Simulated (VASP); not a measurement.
# AuSO4 (F-43m) in VASP: single point with PBE

Aim: the single point of AuSO4 with PBE.

Everything below comes from runs of VASP 6.6.1. Logs are shortened: lines on timing, memory, paths and dates and some standing lists are left out, and cuts for length are marked.

## (1) The cell of the first run

It takes space group F-43m (No. 216, cubic). Conventional cell: a = 7.419 Å, b = 7.419 Å, c = 7.419 Å, α = 90.00°, β = 90.00°, γ = 90.00°. Within 2.1 Å of S (site symmetry -43m) lie 4 O at 1.54 Å. O (site symmetry 3m) has 1 S at 1.54 Å and 1 Au at 1.67 Å within 2.1 Å. Au (site symmetry -43m) has 4 O at 1.67 Å within 2.2 Å.

## (2) Single point, PBE

INCAR reads:

```
SYSTEM = AuSO4
ALGO = Normal
EDIFF = 1E-6
ENCUT = 600
GGA = PE
GGA_COMPAT = .False.
ISIF = 2
ISMEAR = -1
LASPH = .True.
LCHARG = .False.
LREAL = .False.
LWAVE = .False.
NBANDS = 30
NELM = 120
PREC = Accurate
SIGMA = 0.0311
```

KPOINTS reads:

```
k-points
0
Gamma
  8 8 8
  0 0 0
```

POSCAR reads:

```
AuSO4
1.0
    0.0000000000      3.7093120000      3.7093120000
    3.7093120000      0.0000000000      3.7093120000
    3.7093120000      3.7093120000      0.0000000000
S O Au
1 4 1
Direct
    0.0000000000      0.0000000000      0.0000000000
    0.8800000000      0.8800000000      0.8800000000
    0.8800000000      0.8800000000      0.3600000000
    0.3600000000      0.8800000000      0.8800000000
    0.8800000000      0.3600000000      0.8800000000
    0.7500000000      0.7500000000      0.7500000000
```

Potentials or basis: VASP PAW PBE potentials, release 64 (S, O, Au).

Command:

```
> cat potpaw_PBE.64/S/POTCAR potpaw_PBE.64/O/POTCAR potpaw_PBE.64/Au/POTCAR > POTCAR
> mpirun -np 1 vasp_std > vasp.out
```

OUTCAR:

```text
SYSTEM = AuSO4
   EDIFF = 1E-6
   ENCUT = 600
   GGA = PE
   ISIF = 2
   ISMEAR = -1
   LASPH = .True.
   LREAL = .False.
   NELM = 120
   PREC = Accurate

 ion  position               nearest neighbor table
   1  0.000  0.000  0.000-   2 1.54   3 1.54   4 1.54   5 1.54
   2  0.880  0.880  0.880-   1 1.54   6 1.67
   3  0.880  0.880  0.360-   1 1.54   6 1.67
   4  0.360  0.880  0.880-   1 1.54   6 1.67
   5  0.880  0.360  0.880-   1 1.54   6 1.67
   6  0.750  0.750  0.750-   3 1.67   4 1.67   5 1.67   2 1.67

  LATTYP: Found a face centered cubic cell.
 ALAT       =     7.4186240000

  Lattice vectors:

 A1 = (   0.0000000000,   3.7093120000,   3.7093120000)
 A2 = (   3.7093120000,   0.0000000000,   3.7093120000)
 A3 = (   3.7093120000,   3.7093120000,   0.0000000000)

Analysis of symmetry for initial positions (statically):
=====================================================================
 Subroutine PRICEL returns:
 Original cell was already a primitive cell.

 Routine SETGRP: Setting up the symmetry group for a
 face centered cubic supercell.

 Subroutine GETGRP returns: Found 24 space group operations
 (whereof 24 operations were pure point group operations)
 out of a pool of 48 trial point group operations.

The static configuration has the point symmetry T_d .

Analysis of symmetry for dynamics (positions and initial velocities):
=====================================================================
 Subroutine PRICEL returns:
 Original cell was already a primitive cell.

 Routine SETGRP: Setting up the symmetry group for a
 face centered cubic supercell.

 Subroutine GETGRP returns: Found 24 space group operations
 (whereof 24 operations were pure point group operations)
 out of a pool of 48 trial point group operations.

The dynamic configuration has the point symmetry T_d .

 Subroutine INISYM returns: Found 24 space group operations
 (whereof 24 operations are pure point group operations),
 and found     1 'primitive' translations

----------------------------------------------------------------------------------------

                                     Primitive cell

  volume of cell :     102.0728

  direct lattice vectors                    reciprocal lattice vectors
     0.000000000  3.709312000  3.709312000    -0.134795887  0.134795887  0.134795887
     3.709312000  0.000000000  3.709312000     0.134795887 -0.134795887  0.134795887
     3.709312000  3.709312000  0.000000000     0.134795887  0.134795887 -0.134795887

  length of vectors
     5.245759337  5.245759337  5.245759337     0.233473324  0.233473324  0.233473324

  position of ions in fractional coordinates (direct lattice)
     0.000000000  0.000000000  0.000000000
     0.880000000  0.880000000  0.880000000
     0.880000000  0.880000000  0.360000000
     0.360000000  0.880000000  0.880000000
     0.880000000  0.360000000  0.880000000
     0.750000000  0.750000000  0.750000000

  ion indices of the primitive-cell ions
   primitive index   ion index
                 1           1
                 2           2
                 3           3
                 4           4
                 5           5
                 6           6

----------------------------------------------------------------------------------------

 KPOINTS: k-points

Automatic generation of k-mesh.
 Grid dimensions read from file:
 generate k-points for:    8    8    8

 Generating k-lattice:

  Cartesian coordinates                     Fractional coordinates (reciprocal lattice)
    -0.016849486  0.016849486  0.016849486     0.125000000  0.000000000  0.000000000
     0.016849486 -0.016849486  0.016849486     0.000000000  0.125000000  0.000000000
     0.016849486  0.016849486 -0.016849486     0.000000000  0.000000000  0.125000000

  Length of vectors
     0.029184166  0.029184166  0.029184166

  Shift w.r.t. Gamma in fractional coordinates (k-lattice)
     0.000000000  0.000000000  0.000000000

 Subroutine IBZKPT returns following result:
 ===========================================

 Found     29 irreducible k-points:

 Following reciprocal coordinates:
            Coordinates               Weight
  0.000000  0.000000  0.000000      1.000000
  0.125000  0.000000  0.000000      8.000000
  0.250000  0.000000  0.000000      8.000000
  0.375000  0.000000  0.000000      8.000000
  0.500000  0.000000  0.000000      4.000000
  0.125000  0.125000  0.000000      6.000000
[... 16 lines left out ...]
  0.500000  0.250000  0.125000     48.000000
 -0.375000  0.250000  0.125000     24.000000
 [... further k-points ...]
   k-points           NKPTS =     29   k-points in BZ     NKDIM =     29   number of bands    NBANDS=     30
   number of dos      NEDOS =    301   number of ions     NIONS =      6
   total plane-waves  NPLWV =  74088
   dimension x,y,z NGX =    42 NGY =   42 NGZ =   42
   dimension x,y,z NGXF=    84 NGYF=   84 NGZF=   84
   ions per type =               1   4   1
   NGX,Y,Z   is equivalent  to a cutoff of  13.31, 13.31, 13.31 a.u.
   NGXF,Y,Z  is equivalent  to a cutoff of  26.62, 26.62, 26.62 a.u.
 SYSTEM =  AuSO4
   PREC   = accura    normal or accurate (medium, high low for compatibility)
   ISTART =      0    job   : 0-new  1-cont  2-samecut
   ICHARG =      2    charge: 1-file 2-atom 10-const
   ISPIN  =      1    spin polarized calculation?
   LNONCOLLINEAR =      F non collinear calculations
   LSORBIT =      F    spin-orbit coupling
   LASPH  =      T    aspherical Exc in radial PAW
   ENCUT  =  600.0 eV  44.10 Ry    6.64 a.u.  10.48 10.48 10.48*2*pi/ulx,y,z
   NELM   =    120;   NELMIN=  2; NELMDL= -5     # of ELM steps
   EDIFF  = 0.1E-05   stopping-criterion for ELM
   LREAL  =      F    real-space projection
   EDIFFG = 0.1E-04   stopping-criterion for IOM
   NSW    =      0    number of steps for IOM
   IBRION =     -1    ionic relax: 0-MD 1-quasi-New 2-CG
   NFREE  =      0    steps in history (QN), initial steepest desc. (CG)
   ISIF   =      2    stress and relaxation
   ISYM   =      2    0-nonsym 1-usesym 2-fastsym
   POTIM  = 0.5000    time-step for ionic-motion
   TEBEG  =    0.0;   TEEND  =   0.0 temperature during run
   PSTRESS=    0.0 pullay stress
   NELECT =      41.0000    total number of electrons
   NUPDOWN=      -1.0000    fix difference up-down
   EMIN   =  10.00;   EMAX   =-10.00  energy-range for DOS
   EFERMI =   0.00;   METHOD = LEGACY
   ISMEAR =    -1;   SIGMA  =   0.03  broadening in eV -4-tet -1-fermi 0-gaus
   EFERMI_NEDOS =   21; number of points for ismear=-14 and -15
   IALGO  =     38    algorithm
   IMIX   =      4    mixing-type and parameters
     AMIX     =   0.40;   BMIX     =  1.00
     AMIX_MAG =   1.60;   BMIX_MAG =  1.00
  volume/ion in A,a.u.               =      17.01       114.80
  Fermi-wavevector in a.u.,A,eV,Ry     =   1.207905  2.282609 19.851367  1.459034
  Thomas-Fermi vector in A             =   2.343529
   LORBIT       =      0    0 simple, 1 ext, 2 COOP (PROOUT), +10 PAW based schemes
   GGA     = PE    functional components
   LHFCALC =     F    Hartree Fock is set to
   AEXX    =    0.0000 exact exchange contribution
   IVDW    =     0    specifies the selected vdW correction
   LEPSILON=     F    determine dielectric tensor
   LRPA    =     F    only Hartree local field effects (RPA)
 non-spin polarized calculation
  energy-cutoff  :      600.00
  volume of cell :      102.07
 maximum number of plane-waves:      3479
 NGX is ok and might be reduce to    42
   NGX = 21   NGY = 21   NGZ = 21

 number of electron      41.0000011 magnetization

 Free energy of the ion-electron system (eV)
  ---------------------------------------------------
  ext. energy  EPLUGINS =         0.00000000
  ---------------------------------------------------
  free energy    TOTEN  =       -18.00715339 eV

  energy without entropy =      -17.98702895  energy(sigma->0) =      -17.99709117

 E-fermi :   3.1142     XC(G=0):  -7.9473

 val. band max:        3.1094614948   @ k =  -0.2500   0.3750   0.1250
 cond. band min:       3.1185406880   @ k =  -0.3750   0.2500   0.1250
 fundamental gap:      0.0090791932
 Fermi energy:         3.1141824202

 k-point     1 :       0.0000    0.0000    0.0000
  band No.  band energies     occupation
      1     -22.2644      2.00000
      2     -19.0827      2.00000
      3     -19.0827      2.00000
      4     -19.0827      2.00000
      5     -12.6149      2.00000
      6      -9.0273      2.00000
[... 22 lines left out ...]
     29      11.4729      0.00000
     30      12.1011      0.00000

 k-point     2 :       0.1250    0.0000    0.0000
  band No.  band energies     occupation
      1     -22.2464      2.00000
      2     -19.1236      2.00000
      3     -19.0820      2.00000
      4     -19.0820      2.00000
      5     -12.5733      2.00000
      6      -9.0583      2.00000
[... 22 lines left out ...]
     29      11.5642      0.00000
     30      12.6819      0.00000

 k-point     3 :       0.2500    0.0000    0.0000
  band No.  band energies     occupation
      1     -22.2016      2.00000
      2     -19.2227      2.00000
      3     -19.0803      2.00000
      4     -19.0803      2.00000
      5     -12.4741      2.00000
      6      -9.1321      2.00000
[... 22 lines left out ...]
     29      11.8030      0.00000
     30      12.6715      0.00000

 k-point     4 :       0.3750    0.0000    0.0000
  band No.  band energies     occupation
      1     -22.1544      2.00000
      2     -19.3225      2.00000
      3     -19.0786      2.00000
      4     -19.0786      2.00000
      5     -12.3760      2.00000
      6      -9.2043      2.00000
[... 616 lines left out ...]
     29      12.0282      0.00000
     30      12.6326      0.00000

 k-point    23 :       0.5000    0.2500    0.1250
  band No.  band energies     occupation
      1     -22.1273      2.00000
      2     -19.3802      2.00000
      3     -19.0771      2.00000
      4     -19.0758      2.00000
      5     -12.3248      2.00000
      6      -9.3234      2.00000
[... 22 lines left out ...]
     29      12.0802      0.00000
     30      12.9291      0.00000

 k-point    24 :      -0.3750    0.2500    0.1250
  band No.  band energies     occupation
      1     -22.1104      2.00000
      2     -19.4141      2.00000
      3     -19.0764      2.00000
      4     -19.0752      2.00000
      5     -12.2929      2.00000
      6      -9.3569      2.00000
[... 22 lines left out ...]
     29      11.9393      0.00000
     30      13.0696      0.00000

 [... further k-points ...]

------------------------ aborting loop because EDIFF is reached ----------------------------------------

  FORCE on cell =-STRESS in cart. coord.  units (eV):
  Direction    XX          YY          ZZ          XY          YZ          ZX
  --------------------------------------------------------------------------------------
  -------------------------------------------------------------------------------------
  Total       42.3533188     42.3533188     42.3533188     -0.0000000      0.0000000      0.0000000
  in kB      664.7953005    664.7953005    664.7953005     -0.0000000      0.0000000      0.0000000
  external PRESSURE =     664.7953005 kB  Pullay stress =       0.0000000 kB

 VOLUME and BASIS-vectors are now :
 -----------------------------------------------------------------------------
  energy-cutoff  :      600.00
  volume of cell :      102.07
      direct lattice vectors                 reciprocal lattice vectors
     0.000000000  3.709312000  3.709312000    -0.134795887  0.134795887  0.134795887
     3.709312000  0.000000000  3.709312000     0.134795887 -0.134795887  0.134795887
     3.709312000  3.709312000  0.000000000     0.134795887  0.134795887 -0.134795887

 POSITION                                       TOTAL-FORCE (eV/Angst)
 -----------------------------------------------------------------------------------
      0.00000      0.00000      0.00000         0.000000     -0.000000      0.000000
      6.52839      6.52839      6.52839        10.000985     10.000985     10.000985
      4.59955      4.59955      6.52839       -10.000985    -10.000985     10.000985
      6.52839      4.59955      4.59955        10.000985    -10.000985    -10.000985
      4.59955      6.52839      4.59955       -10.000985     10.000985    -10.000985
      5.56397      5.56397      5.56397         0.000000     -0.000000     -0.000000
 -----------------------------------------------------------------------------------
    total drift:                               -0.000001     -0.000001     -0.000000

  FREE ENERGIE OF THE ION-ELECTRON SYSTEM (eV)
  ---------------------------------------------------
  free  energy   TOTEN  =       -18.0071533897 eV

  energy  without entropy=      -17.9870289514  energy(sigma->0) =      -17.99709117
```

It took 1.8 min on 1 thread of Intel Xeon 8481C, shared host; peak memory 0.32 GiB.

What came out:

```yaml
Free_energy: -18.0072 eV
Pressure: 66.5 GPa
Largest_force: 17.322 eV/Å
Band_gap_on_the_k_mesh: zero (an odd number of electrons rules out a gap without spin polarisation)
```

Forces on the atoms (eV/Å):
```
S     0.000   0.000   0.000
O    10.001  10.001  10.001
O   -10.001 -10.001  10.001
O    10.001 -10.001 -10.001
O   -10.001  10.001 -10.001
Au    0.000   0.000   0.000
```

Caveat: the cell stands under pressure; spin-orbit coupling is left out, which moves the levels of the heavy elements; an odd number of electrons without spin polarisation forces a metal; a magnetic or distorted state may lie lower.
